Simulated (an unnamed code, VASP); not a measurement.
# Cross-check of GaSb between VASP and the unnamed code, part 3 of 3

One calculation is typed for both programs; each brings its own data sets. How far apart do they land? The cell is taken from a series of runs on this material, whose earlier steps may have relaxed, scaled, displaced or heated it; both programs get it as it stands.

VASP 6.6.1 and the unnamed code.

So far: VASP: zone-centre phonons, LDA, pair 1; the unnamed code: zone-centre phonons, LDA, pair 1; Side by side; VASP: zone-centre phonons, LDA, pair 2; the unnamed code: zone-centre phonons, LDA, pair 2; Differences.

### Step 8. VASP: zone-centre phonons, LDA, pair 3

Level of this step: LDA; plane waves and PAW (Ga_d, Sb) (VASP).

Second derivatives magnify differences that forces hide, and they need a tight electronic threshold.

The input, INCAR:

```
SYSTEM = GaSb
PREC = Accurate
ENCUT = 500
EDIFF = 1E-08
NELM = 120
ISMEAR = 0
SIGMA = 0.01
LREAL = .FALSE.
ALGO = Normal
GGA = PW92
NBANDS = 15
LORBIT = 11
LWAVE = .FALSE.
LCHARG = .FALSE.
ISIF = 2
IBRION = 8
LASPH = .TRUE.
GGA_COMPAT = .FALSE.
EFERMI = MIDGAP
NELMDL = -8
KPAR = 2
```

The input, POSCAR:

```
GaSb
1.0
    4.2259187487      0.0000000000      0.0000000000
   -2.1129593743      3.6967201926      0.0000000000
    0.0000000000      0.0000000000     25.2000000000
Ga Sb
1 1
Direct
    0.3339212162      0.6678424323      0.4100200637
    0.6660787839      0.3321575677      0.3836307300
```

The input, KPOINTS:

```
Automatic mesh
0
Gamma
9 9 1
0 0 0
```

PAW data sets: Ga_d and Sb (LDA family, release 64).

Started as:

```bash
$ mpirun -np 2 vasp_std
```

Numbers of over 12 decimals in the logs are rounded to 6 here.

The program printed:

```text
[... set-up lines as in an earlier step ...]
 entering main loop
       N       E                     dE             d eps       ncg     rms          rms(c)
DAV:   1     0.711426239163E+02    0.71143E+02   -0.68127E+03   950   0.816E+02
DAV:   2    -0.198306514721E+01   -0.73126E+02   -0.71069E+02   933   0.166E+02
DAV:   3    -0.761717601265E+01   -0.56341E+01   -0.56144E+01   918   0.499E+01
DAV:   4    -0.782873349549E+01   -0.21156E+00   -0.21137E+00  1115   0.110E+01
[...]
DAV:  26    -0.761736369619E+01   -0.35803E-07    0.11172E-10   662   0.688E-05    0.647E-06
DAV:  27    -0.761736371467E+01   -0.18478E-07    0.25774E-10   718   0.474E-05    0.285E-06
DAV:  28    -0.761736371572E+01   -0.10486E-08    0.50073E-10   858   0.228E-05
   1 F= -.76173637E+01 E0= -.76173637E+01  d E =0.000000E+00
 Linear response reoptimize wavefunctions to high precision
DAV:   1    -0.761736371836E+01   -0.26425E-08    0.49586E-10   704   0.185E-05
DAV:   2    -0.761736371834E+01    0.23647E-10    0.51937E-10   802   0.989E-06
 Linear response DOF=           6
 Linear response progress:
[...]
RMM:  10    -0.264025259257E-01    0.36304E-07    0.34662E-09  1550   0.193E-04    0.178E-05
RMM:  11    -0.264025451051E-01   -0.19179E-07    0.38258E-09  1610   0.874E-05    0.484E-06
RMM:  12    -0.264025402920E-01    0.48131E-08    0.98045E-09  1577   0.426E-05    0.238E-06
 first order change of Fermi-energy  -0.14282E+01
 force on displaced ion       2 direction 2 :  -0.000 -10.182  -0.035
 Linear response progress:
  Degree of freedom:   6/  6
       N       E                     dE             d eps       ncg     rms          rms(c)
RMM:   1    -0.443052728101E-01   -0.44305E-01    0.26455E-02  1419   0.125E+00
RMM:   2    -0.442994303181E-01    0.58425E-05   -0.25939E-03  1444   0.296E-01    0.469E-02
RMM:   3    -0.442669608955E-01    0.32469E-04   -0.18554E-04  1578   0.897E-02    0.223E-02
RMM:   4    -0.442303769078E-01    0.36584E-04   -0.35106E-05  1552   0.379E-02    0.824E-03
[...]
RMM:  15    -0.442089194728E-01    0.10421E-07    0.19702E-09  1458   0.766E-05    0.832E-06
RMM:  16    -0.442089454449E-01   -0.25972E-07    0.24506E-09  1576   0.623E-05    0.285E-06
RMM:  17    -0.442089464056E-01   -0.96068E-09    0.31864E-09  1479   0.252E-05    0.217E-06
 first order change of Fermi-energy  -0.22378E+01
 force on displaced ion       2 direction 3 :  -0.000  -0.032  -2.639
 Linear response finished
```

From OUTCAR (step 8):

```text
  Total        0.5164534      0.2397699      0.0063923      0.0000000      0.0001949      0.0000000
  in kB        2.1018583      0.9758139      0.0260154      0.0000000      0.0007932      0.0000000
  external PRESSURE =       1.0345625 kB  Pullay stress =       0.0000000 kB

 POSITION                                       TOTAL-FORCE (eV/Angst)
 -----------------------------------------------------------------------------------
      0.00000      2.46883     10.33251        -0.000000     -0.000029      0.015307
      2.11296      1.22789      9.66749         0.000000      0.000029     -0.015307
 -----------------------------------------------------------------------------------
    total drift:                                0.000000     -0.000536     -0.000072

[... 1 part as in an earlier step ...]

[... 1 further part left out ...]
```

### Step 9. The unnamed code: zone-centre phonons, LDA, pair 3

The same cell, functional (in two slightly different forms) and mesh now go to the unnamed code, which takes its cutoff from its data sets.

The cell is taken from a series of runs on this material, whose earlier steps may have relaxed, scaled, displaced or heated it; both programs get it as it stands.

The input, input.yaml:

```yaml
crystal:
  lattice:
    - [4.2259187487, 0.0, 0.0]
    - [-2.1129593743, 3.6967201926, 0.0]
    - [0.0, 0.0, 25.2]
  atoms:
    - { symbol: Ga, position: [0.3339212162, 0.6678424323, 0.4100200637] }
    - { symbol: Sb, position: [0.6660787838, 0.3321575677, 0.38363073] }
  periodic: [true, true, false]
kpoints:
  mp_grid: { grid: [9, 9, 1] }
hamiltonian:
  xc: lda
  pseudopotentials: { kind: paw, paw: { folder: soft_1 }, xc_functional: pbe }
scf:
  occupations: { method: fixed }
output:
  eigenvalues: true
phonons:
  method: dfpt
```

Started as:

```bash
$ dft run input.yaml --threads 4 --pin off --max-ram 16384MiB --backend cpu --events-out ev --progress --plain --runs-dir out
```

The program printed:

```text
[...]
Crystal: 2 atoms, lattice volume = 393.675 Å³
Basis set: ecut = 420 eV, 7663 PW (Γ), exchange–correlation on 60×60×360 points (8 copies of the dense FFT grid, shifted against one another)
Bands: 18, of which v1, the nominal top of the filled ones, is band 14 counted from 1 (13 counted from 0)
Symmetry: 2 space group operations
k-points: 25 of 81 (time reversal used)
[...]
k-point 2: bands = [... 10 lower, -14.9958, -8.6906, -6.7041, -5.8041, -2.7524, -2.0335, -0.3289, 0.2616]
  k-point 24: bands = [... 10 lower, -14.1591, -10.3620, -7.4114, -5.9536, -3.0481, -0.7218, -0.2147, 0.4456]
  ° read free of the cell's end (the report's vacuum.weakly_bound_levels)
[...]
ASR residual: 1.775e-4 → 0.000e0 eV/Å²; symmetrization residual: 2.781e-5 eV/Å²
  ASR residual per site (eV/Å²): 1.72e-4 1.78e-4
  Γ frequencies (cm⁻¹): 0.00 0.00 0.00 128.89 247.85 248.47
[...]
[key lines of the parts left out:]
SCF converged after 10 iterations
Free energy (F): -10042.080566 eV
Fermi energy:    -5.060354 eV
```

Elapsed: 32 s, on 4 threads of Arm Neoverse V1, shared host; peak memory 1 GiB.

### Step 10. Side by side

What differs besides the data sets and the points named for the pairs above, as far as they apply: the data sets hold 28 valence electrons in the unnamed code (on its PAW soft_1 files) and 18 in VASP. Total energies have different zeros and are not compared.

Compared:

| quantity | unnamed code | VASP | difference |
| --- | --- | --- | --- |
| optical mode 1 (cm⁻¹) | 128.9 | 128.0 | +0.72 % |
| optical mode 2 (cm⁻¹) | 247.8 | 250.0 | -0.87 % |
| optical mode 3 (cm⁻¹) | 248.5 | 250.5 | -0.81 % |

Modes are paired by rising frequency, not by their patterns, so a pair may set unlike modes beside each other; they are those without the splitting of longitudinal modes. Where the cell holds vacuum, a pressure given here is an average over it and none of the material.

### Step 11. Outcome

* r.m.s. difference of the optical zone-centre modes, each program's sorted by frequency (zone-centre phonons, LDA, pair 1): 1.5 cm⁻¹
* difference in optical mode 2 (zone-centre phonons, LDA, pair 1): -0.8 %
* r.m.s. difference of the optical zone-centre modes, each program's sorted by frequency (zone-centre phonons, LDA, pair 2): 1.7 cm⁻¹
* difference in optical mode 2 (zone-centre phonons, LDA, pair 2): -0.9 %
* r.m.s. difference of the optical zone-centre modes, each program's sorted by frequency (zone-centre phonons, LDA, pair 3): 1.8 cm⁻¹
* difference in optical mode 2 (zone-centre phonons, LDA, pair 3): -0.9 %

In words: The r.m.s. difference of the optical zone-centre modes, each program's sorted by frequency is 1.5 cm⁻¹ (zone-centre phonons, LDA, pair 1). The data sets hold unlike numbers of valence electrons (28 in the unnamed code and 18 in VASP), so part of the differences may come from the potentials. Among the rows given in per cent, the largest difference of the zone-centre phonons, LDA, pair 1 pair is in optical mode 2, -0.8 %. Among the rows given in per cent, the largest difference of the zone-centre phonons, LDA, pair 2 pair is in optical mode 2, -0.9 %. Among the rows given in per cent, the largest difference of the zone-centre phonons, LDA, pair 3 pair is in optical mode 2, -0.9 %. 1 further pair of this series is not shown here. How closely two codes agree says nothing of how well the functional describes the real material.

[Lines on the potential files, build, host, timing and source positions are cut from VASP's logs without a mark.]

[Logs are printed without paths, hosts, clocks, repeated set-up lines and the standing remarks that a program may print on its own settings, such as how far it seeks lower states.]

[Hosts, paths, dates, database ids (printed as entryN), source tags and the programs' standing remarks are cut or masked in the printed files.]

[VASP runs that did not converge can be left out without a line of their own.]
